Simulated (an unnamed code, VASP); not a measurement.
# SnS2 in two plane-wave programs

Wanted: the spread between two codes on one cell, functional and k mesh. The cell is taken from a series of runs on this material, whose earlier steps may have relaxed, scaled, displaced or heated it; both programs get it as it stands.

Program: the unnamed code. Level of theory: plane waves, with VASP 6.6.1 beside it; PBE. Results are calculated unless marked as measured.

## Step 1: Set-up

The cell holds 3 atoms: 1 Sn and 2 S. Cell: a = 3.590 Å, b = 3.590 Å, c = 29.504 Å, α = 90.0°, β = 90.0°, γ = 120.0°. Vacuum lies along c.

## Step 2: VASP: zone-centre phonons, PBE, pair 1

Second derivatives magnify differences that forces hide, and they need a tight electronic threshold.

Lines of VASP's logs that name or quote its potential files are left out.

INCAR reads:

```
SYSTEM = SnS2
PREC = Accurate
ENCUT = 500
EDIFF = 1E-08
NELM = 120
ISMEAR = 0
SIGMA = 0.01
LREAL = .FALSE.
ALGO = Normal
GGA = PE
NBANDS = 19
LORBIT = 11
LWAVE = .FALSE.
LCHARG = .FALSE.
ISIF = 2
IBRION = 8
LASPH = .TRUE.
GGA_COMPAT = .FALSE.
EFERMI = MIDGAP
NELMDL = -8
KPAR = 2
```

POSCAR reads:

```
SnS2
1.0
    3.5904314562      0.0000000000      0.0000000000
   -1.7952157281      3.1094048516      0.0000000000
    0.0000000000      0.0000000000     29.5040000000
Sn S
1 2
Direct
    0.0000000000      0.0000000000      0.3389370933
    0.3333333333      0.6666666667      0.3903284857
    0.6666666667      0.3333333333      0.2875457009
```

KPOINTS reads:

```
Automatic mesh
0
Gamma
9 9 1
0 0 0
```

The projector-augmented-wave data sets are Sn_d and S (PBE family, release 64).

Launch:

```sh
> mpirun -np 2 vasp_std
```

Numbers of over 12 decimals in the logs are rounded to 6 here.

Log:

```text
[banner, memory and clock lines left out]
running    2 mpi-ranks, on    1 nodes
 distrk:  each k-point on    1 cores,    2 groups
 distr:  one band on    1 cores,    1 groups

 POSCAR found type information on POSCAR SnS
 POSCAR found :  2 types and       3 ions
 LDA part: xc-table for (Slater+PW92), standard interpolation
 POSCAR, INCAR and KPOINTS ok, starting setup
 FFT: planning ... GRIDC
 FFT: planning ... GRID_SOFT
 FFT: planning ... GRID
 WAVECAR not read
 entering main loop
       N       E                     dE             d eps       ncg     rms          rms(c)
DAV:   1     0.186018597443E+03    0.18602E+03   -0.10619E+04   544   0.102E+03
DAV:   2     0.973038979996E+01   -0.17629E+03   -0.17148E+03   607   0.227E+02
DAV:   3    -0.130054667097E+02   -0.22736E+02   -0.22668E+02   582   0.935E+01
DAV:   4    -0.136484677859E+02   -0.64300E+00   -0.64237E+00   693   0.189E+01
DAV:   5    -0.136615450889E+02   -0.13077E-01   -0.13075E-01   694   0.265E+00
DAV:   6    -0.136618707944E+02   -0.32571E-03   -0.32570E-03   679   0.329E-01
DAV:   7    -0.136618768967E+02   -0.61023E-05   -0.61021E-05   702   0.438E-02
DAV:   8    -0.136618770407E+02   -0.14401E-06   -0.14408E-06   677   0.634E-03    0.874E+00
DAV:   9    -0.131824836114E+02    0.47939E+00   -0.10693E+00   693   0.112E+01    0.635E+00
DAV:  10    -0.131699327826E+02    0.12551E-01   -0.52276E-01   588   0.485E+00    0.951E-01
DAV:  11    -0.131520255404E+02    0.17907E-01   -0.92479E-02   642   0.298E+00    0.752E-01
DAV:  12    -0.131523893598E+02   -0.36382E-03   -0.56091E-03   529   0.485E-01    0.191E-01
DAV:  13    -0.131523795028E+02    0.98570E-05   -0.67604E-04   676   0.259E-01    0.117E-01
DAV:  14    -0.131524116592E+02   -0.32156E-04   -0.12554E-04   596   0.722E-02    0.445E-02
[...]
DAV:  22    -0.131526328051E+02   -0.52906E-05   -0.16589E-07   516   0.120E-03    0.906E-04
DAV:  23    -0.131526347500E+02   -0.19449E-05   -0.26724E-08   498   0.590E-04    0.291E-04
DAV:  24    -0.131526359098E+02   -0.11598E-05   -0.16683E-08   508   0.368E-04    0.261E-04
DAV:  25    -0.131526363619E+02   -0.45209E-06   -0.38126E-09   529   0.190E-04    0.168E-04
DAV:  26    -0.131526366786E+02   -0.31677E-06   -0.38102E-09   499   0.213E-04    0.947E-05
DAV:  27    -0.131526367058E+02   -0.27126E-07    0.13465E-10   537   0.944E-05    0.460E-05
DAV:  28    -0.131526367163E+02   -0.10536E-07    0.20694E-10   444   0.500E-05    0.137E-05
DAV:  29    -0.131526367182E+02   -0.18540E-08    0.29911E-10   414   0.207E-05
   1 F= -.13152637E+02 E0= -.13152637E+02  d E =0.000000E+00
 Linear response reoptimize wavefunctions to high precision
DAV:   1    -0.131526367225E+02   -0.43647E-08    0.29272E-10   437   0.162E-05
DAV:   2    -0.131526367224E+02    0.90949E-10    0.29188E-10   396   0.642E-06
 Linear response DOF=           4
 Linear response progress:
  Degree of freedom:   1/  4
       N       E                     dE             d eps       ncg     rms          rms(c)
RMM:   1    -0.206112403515E+00   -0.20611E+00    0.10352E+00  1138   0.144E+01
RMM:   2    -0.211412681398E+00   -0.53003E-02   -0.15893E-02  1706   0.988E-01    0.985E-02
RMM:   3    -0.211288744108E+00    0.12394E-03   -0.13572E-03  1855   0.257E-01    0.558E-02
RMM:   4    -0.210968337450E+00    0.32041E-03   -0.13783E-04  1860   0.880E-02    0.220E-02
RMM:   5    -0.210860309341E+00    0.10803E-03   -0.23713E-05  1890   0.346E-02    0.618E-03
RMM:   6    -0.210865090500E+00   -0.47812E-05   -0.28035E-06  2064   0.131E-02    0.199E-03
RMM:   7    -0.210872598844E+00   -0.75083E-05   -0.54130E-07  2094   0.497E-03    0.464E-04
RMM:   8    -0.210876466579E+00   -0.38677E-05   -0.10138E-07  2106   0.213E-03    0.718E-05
RMM:   9    -0.210876606087E+00   -0.13951E-06    0.62208E-08  2106   0.892E-04    0.408E-05
RMM:  10    -0.210876893442E+00   -0.28735E-06   -0.45814E-08  2070   0.406E-04    0.152E-05
RMM:  11    -0.210876791668E+00    0.10177E-06   -0.23652E-09  2153   0.194E-04    0.207E-05
RMM:  12    -0.210876745240E+00    0.46428E-07   -0.82643E-09  2010   0.103E-04    0.564E-06
RMM:  13    -0.210876708800E+00    0.36440E-07    0.47534E-09  2148   0.551E-05    0.319E-06
RMM:  14    -0.210876723202E+00   -0.14402E-07   -0.14008E-09  2063   0.315E-05    0.764E-06
RMM:  15    -0.210876697042E+00    0.26160E-07    0.14751E-09  1927   0.196E-05    0.523E-06
RMM:  16    -0.210876688143E+00    0.88982E-08   -0.26150E-09  1956   0.127E-05    0.326E-06
 first order change of Fermi-energy   0.45345E-04
 force on displaced ion       1 direction 1 :  -6.339   0.000   0.000
 Linear response progress:
  Degree of freedom:   2/  4
       N       E                     dE             d eps       ncg     rms          rms(c)
RMM:   1    -0.240266844880E+00   -0.24027E+00    0.10627E+00   567   0.149E+01
RMM:   2    -0.244060291906E+00   -0.37934E-02   -0.17639E-02   846   0.981E-01    0.216E-01
RMM:   3    -0.242687100202E+00    0.13732E-02   -0.13394E-03   921   0.308E-01    0.115E-01
RMM:   4    -0.241900655045E+00    0.78645E-03   -0.40037E-04   898   0.135E-01    0.512E-02
RMM:   5    -0.241503099219E+00    0.39756E-03   -0.12609E-04   927   0.741E-02    0.199E-02
RMM:   6    -0.241429645185E+00    0.73454E-04   -0.20710E-05   956   0.309E-02    0.746E-03
RMM:   7    -0.241498553417E+00   -0.68908E-04   -0.37618E-06   923   0.119E-02    0.132E-03
RMM:   8    -0.241514279555E+00   -0.15726E-04   -0.65689E-07   969   0.458E-03    0.963E-04
RMM:   9    -0.241516692087E+00   -0.24125E-05    0.17634E-06   947   0.165E-03    0.478E-04
RMM:  10    -0.241517469436E+00   -0.77735E-06    0.51359E-07   944   0.778E-04    0.154E-04
RMM:  11    -0.241518782943E+00   -0.13135E-05   -0.82061E-07   883   0.648E-04    0.224E-04
RMM:  12    -0.241517348694E+00    0.14342E-05    0.75470E-07   922   0.350E-04    0.662E-05
RMM:  13    -0.241517593897E+00   -0.24520E-06    0.62383E-07   998   0.138E-04    0.223E-05
RMM:  14    -0.241517250454E+00    0.34344E-06    0.17696E-07   901   0.127E-04    0.422E-05
RMM:  15    -0.241517311059E+00   -0.60605E-07    0.39384E-07   983   0.350E-05    0.302E-05
RMM:  16    -0.241517628711E+00   -0.31765E-06    0.34853E-08   902   0.568E-05    0.356E-05
RMM:  17    -0.241517571667E+00    0.57044E-07    0.45732E-08   934   0.290E-05    0.177E-05
RMM:  18    -0.241517544664E+00    0.27003E-07    0.32485E-08   934   0.192E-05    0.126E-05
RMM:  19    -0.241517504232E+00    0.40432E-07   -0.69040E-09   870   0.209E-05    0.266E-06
RMM:  20    -0.241517485607E+00    0.18625E-07    0.36639E-08   914   0.124E-05    0.287E-06
RMM:  21    -0.241517489011E+00   -0.34046E-08    0.93844E-11   906   0.880E-06    0.105E-06
 first order change of Fermi-energy  -0.29113E-03
 force on displaced ion       1 direction 3 :   0.000   0.000 -20.328
 Linear response progress:
  Degree of freedom:   3/  4
       N       E                     dE             d eps       ncg     rms          rms(c)
RMM:   1    -0.100982514539E+00   -0.10098E+00    0.14241E-02  3596   0.187E+00
RMM:   2    -0.100355365277E+00    0.62715E-03   -0.32916E-03  2798   0.396E-01    0.126E-01
RMM:   3    -0.100768774772E+00   -0.41341E-03   -0.39543E-04  2967   0.126E-01    0.567E-02
RMM:   4    -0.101150728358E+00   -0.38195E-03   -0.88336E-05  3058   0.587E-02    0.155E-02
RMM:   5    -0.101249574950E+00   -0.98847E-04   -0.10635E-05  3205   0.209E-02    0.782E-03
RMM:   6    -0.101227578617E+00    0.21996E-04   -0.13058E-06  3179   0.669E-03    0.344E-03
RMM:   7    -0.101240579059E+00   -0.13000E-04   -0.53007E-07  3191   0.264E-03    0.476E-04
RMM:   8    -0.101237904340E+00    0.26747E-05   -0.43952E-08  3405   0.852E-04    0.217E-04
RMM:   9    -0.101237183512E+00    0.72083E-06   -0.38983E-07  3315   0.275E-04    0.297E-05
RMM:  10    -0.101237647002E+00   -0.46349E-06   -0.36824E-07  3446   0.115E-04    0.243E-05
RMM:  11    -0.101237649580E+00   -0.25782E-08    0.50236E-07  3521   0.416E-05    0.100E-05
RMM:  12    -0.101237613291E+00    0.36289E-07   -0.18473E-08  3461   0.164E-05    0.349E-06
RMM:  13    -0.101237619912E+00   -0.66201E-08   -0.79751E-08  3152   0.812E-06    0.112E-06
 first order change of Fermi-energy  -0.20020E-04
 force on displaced ion       2 direction 1 :  -3.724  -0.000  -0.001
 Linear response progress:
  Degree of freedom:   4/  4
       N       E                     dE             d eps       ncg     rms          rms(c)
RMM:   1    -0.145874818901E+00   -0.14587E+00    0.38314E-03  1037   0.200E+00
RMM:   2    -0.142632015347E+00    0.32428E-02   -0.36360E-03   878   0.361E-01    0.195E-01
RMM:   3    -0.142451030925E+00    0.18098E-03   -0.40842E-04   896   0.120E-01    0.785E-02
RMM:   4    -0.142440611543E+00    0.10419E-04   -0.92049E-05   936   0.558E-02    0.374E-02
RMM:   5    -0.142458474669E+00   -0.17863E-04   -0.23219E-05   918   0.271E-02    0.128E-02
RMM:   6    -0.142443524333E+00    0.14950E-04   -0.26420E-06   933   0.961E-03    0.417E-03
RMM:   7    -0.142438755885E+00    0.47684E-05   -0.73423E-07   905   0.451E-03    0.933E-04
RMM:   8    -0.142442511060E+00   -0.37552E-05   -0.22874E-07   894   0.173E-03    0.591E-04
RMM:   9    -0.142444215551E+00   -0.17045E-05   -0.50453E-07   932   0.720E-04    0.292E-04
RMM:  10    -0.142445089147E+00   -0.87360E-06   -0.10683E-06   854   0.657E-04    0.161E-04
RMM:  11    -0.142445399571E+00   -0.31042E-06   -0.95918E-07   968   0.262E-04    0.912E-05
RMM:  12    -0.142446597079E+00   -0.11975E-05   -0.15604E-08   923   0.361E-04    0.102E-04
RMM:  13    -0.142447091715E+00   -0.49464E-06    0.11965E-06   958   0.203E-04    0.261E-05
RMM:  14    -0.142447150079E+00   -0.58364E-07   -0.26455E-07   886   0.133E-04    0.131E-05
RMM:  15    -0.142447279945E+00   -0.12987E-06   -0.19186E-07   970   0.678E-05    0.713E-06
RMM:  16    -0.142447328657E+00   -0.48712E-07   -0.18786E-08   933   0.463E-05    0.602E-06
RMM:  17    -0.142447322982E+00    0.56750E-08   -0.29825E-08   916   0.371E-05    0.229E-06
 first order change of Fermi-energy   0.11739E+00
 force on displaced ion       2 direction 3 :  -0.000  -0.000 -10.840
 Linear response finished
```

OUTCAR, selected parts (step 2):

```text
ion  position               nearest neighbor table
   1  0.000  0.000  0.339-   3 2.57   2 2.57   3 2.57   2 2.57   3 2.57   2 2.57
   2  0.333  0.667  0.390-   1 2.57   1 2.57   1 2.57
   3  0.667  0.333  0.288-   1 2.57   1 2.57   1 2.57

  LATTYP: Found a hexagonal cell.
 ALAT       =     3.5904314562
 C/A-ratio  =     8.2173968115

 Subroutine GETGRP returns: Found 12 space group operations
 (whereof  6 operations were pure point group operations)

The static configuration has the point symmetry C_3v.
 The point group associated with its full space group is D_3d.

 Found     12 irreducible k-points:

   k-points           NKPTS =     12   k-points in BZ     NKDIM =     12   number of bands    NBANDS=     19

   dimension x,y,z NGX =    28 NGY =   28 NGZ =  216
   dimension x,y,z NGXF=    56 NGYF=   56 NGZF=  432

   ENCUT  =  500.0 eV  36.75 Ry    6.06 a.u.   6.55  6.55 53.79*2*pi/ulx,y,z

   NELECT =      26.0000    total number of electrons

 k-points in reciprocal lattice and weights: Automatic mesh
   0.00000000  0.00000000  0.00000000       0.012
   0.11111111  0.00000000  0.00000000       0.074
   0.22222222  0.00000000  0.00000000       0.074
   0.33333333  0.00000000  0.00000000       0.074
   0.44444444  0.00000000  0.00000000       0.074
   0.11111111  0.11111111  0.00000000       0.074
   0.22222222  0.11111111  0.00000000       0.148
   0.33333333  0.11111111  0.00000000       0.148
   0.44444444  0.11111111  0.00000000       0.074
   0.22222222  0.22222222  0.00000000       0.074
   0.33333333  0.22222222  0.00000000       0.148
   0.33333333  0.33333333  0.00000000       0.025

 average (electrostatic) potential at core
       1-110.7054       2 -94.6712       3 -94.6712

  Total        2.0256438      2.0256438     -0.0506976      0.0000000     -0.0000000      0.0000000
  in kB        9.8530084      9.8530084     -0.2465999      0.0000000     -0.0000000      0.0000000
  external PRESSURE =       6.4864723 kB  Pullay stress =       0.0000000 kB

  energy-cutoff  :      500.00
  volume of cell :      329.39
      direct lattice vectors                 reciprocal lattice vectors
     3.590431456  0.000000000  0.000000000     0.278518059  0.160802476  0.000000000
    -1.795215728  3.109404852  0.000000000     0.000000000  0.321604953  0.000000000
     0.000000000  0.000000000 29.504000000     0.000000000  0.000000000  0.033893709

 POSITION                                       TOTAL-FORCE (eV/Angst)
 -----------------------------------------------------------------------------------
      0.00000      0.00000     10.00000         0.000000     -0.000000      0.000000
     -0.00000      2.07294     11.51625        -0.000000     -0.000000     -0.009074
      1.79522      1.03647      8.48375        -0.000000      0.000000      0.009074
 -----------------------------------------------------------------------------------
    total drift:                               -0.000000     -0.000000      0.000088

 Eigenvectors and eigenvalues of the dynamical matrix
 ----------------------------------------------------

   1 f  =   10.926682 THz    68.654367 2PiTHz  364.474873 cm-1    45.189105 meV
             X         Y         Z           dx          dy          dz
      0.000000  0.000000 10.000000    -0.000000    0.000000   -0.592057
     -0.000000  2.072937 11.516252    -0.000000    0.000000    0.569855
      1.795216  1.036468  8.483748     0.000000   -0.000000    0.569855

   2 f  =    9.364881 THz    58.841282 2PiTHz  312.378799 cm-1    38.730018 meV
             X         Y         Z           dx          dy          dz
      0.000000  0.000000 10.000000    -0.000000    0.000000   -0.000000
     -0.000000  2.072937 11.516252    -0.000000    0.000000    0.707107
      1.795216  1.036468  8.483748     0.000000   -0.000000   -0.707107

   3 f  =    6.129981 THz    38.515808 2PiTHz  204.474166 cm-1    25.351554 meV
             X         Y         Z           dx          dy          dz
      0.000000  0.000000 10.000000     0.589323    0.000003   -0.000000
     -0.000000  2.072937 11.516252    -0.571270   -0.000002    0.000000
      1.795216  1.036468  8.483748    -0.571270   -0.000002   -0.000000

   4 f  =    6.129981 THz    38.515808 2PiTHz  204.474166 cm-1    25.351554 meV
             X         Y         Z           dx          dy          dz
      0.000000  0.000000 10.000000     0.000003   -0.589323    0.000000
     -0.000000  2.072937 11.516252    -0.000002    0.571270    0.000000
      1.795216  1.036468  8.483748    -0.000002    0.571270   -0.000000

   5 f  =    5.677692 THz    35.673992 2PiTHz  189.387423 cm-1    23.481037 meV
             X         Y         Z           dx          dy          dz
      0.000000  0.000000 10.000000     0.000000   -0.000000   -0.000000
     -0.000000  2.072937 11.516252     0.707107   -0.000002   -0.000000
      1.795216  1.036468  8.483748    -0.707107    0.000002   -0.000000

   6 f  =    5.677692 THz    35.673992 2PiTHz  189.387423 cm-1    23.481037 meV
             X         Y         Z           dx          dy          dz
      0.000000  0.000000 10.000000    -0.000000   -0.000000   -0.000000
     -0.000000  2.072937 11.516252     0.000002    0.707107   -0.000000
      1.795216  1.036468  8.483748    -0.000002   -0.707107   -0.000000

   7 f/i=    0.002512 THz     0.015786 2PiTHz    0.083807 cm-1     0.010391 meV
             X         Y         Z           dx          dy          dz
      0.000000  0.000000 10.000000    -0.000000   -0.000000   -0.805896
     -0.000000  2.072937 11.516252    -0.000000   -0.000000   -0.418648
      1.795216  1.036468  8.483748    -0.000000   -0.000000   -0.418648

   8 f/i=    0.022180 THz     0.139358 2PiTHz    0.739829 cm-1     0.091727 meV
             X         Y         Z           dx          dy          dz
      0.000000  0.000000 10.000000    -0.247412    0.769081    0.000000
     -0.000000  2.072937 11.516252    -0.127615    0.396693    0.000000
      1.795216  1.036468  8.483748    -0.127615    0.396693    0.000000

   9 f/i=    0.022180 THz     0.139358 2PiTHz    0.739829 cm-1     0.091727 meV
             X         Y         Z           dx          dy          dz
      0.000000  0.000000 10.000000     0.769081    0.247412   -0.000000
     -0.000000  2.072937 11.516252     0.396693    0.127615   -0.000000
      1.795216  1.036468  8.483748     0.396693    0.127615   -0.000000

 ELASTIC MODULI CONTR FROM IONIC RELAXATION (kBar)
 Direction    XX          YY          ZZ          XY          YZ          ZX
 --------------------------------------------------------------------------------
 XX         -42.8336    -38.9320   -102.1807     -0.0000     11.6357      0.0000
 YY         -38.9320    -42.8336   -102.1807      0.0000    -11.6357     -0.0000
 ZZ        -102.1807   -102.1807   -255.3860      0.0000     -0.0000     -0.0000
 XY          -0.0000      0.0000      0.0000     -1.9508      0.0000     14.5305
 YZ          11.6357    -11.6357     -0.0000      0.0000    -69.4026     -0.0000
 ZX           0.0000     -0.0000     -0.0000     14.5305     -0.0000   -108.2304
 --------------------------------------------------------------------------------
```

Energies printed during the response cycles are not total energies of the cell.

(Continued in part 2 of 3.)

[Lines on the potential files, build, host, timing and source positions are cut from VASP's logs without a mark.]

[Logs are printed without paths, hosts, clocks, repeated set-up lines and the standing remarks that a program may print on its own settings, such as how far it seeks lower states.]

[Hosts, paths, dates, database ids (printed as entryN), source tags and the programs' standing remarks are cut or masked in the printed files.]

[VASP runs that did not converge can be left out without a line of their own.]
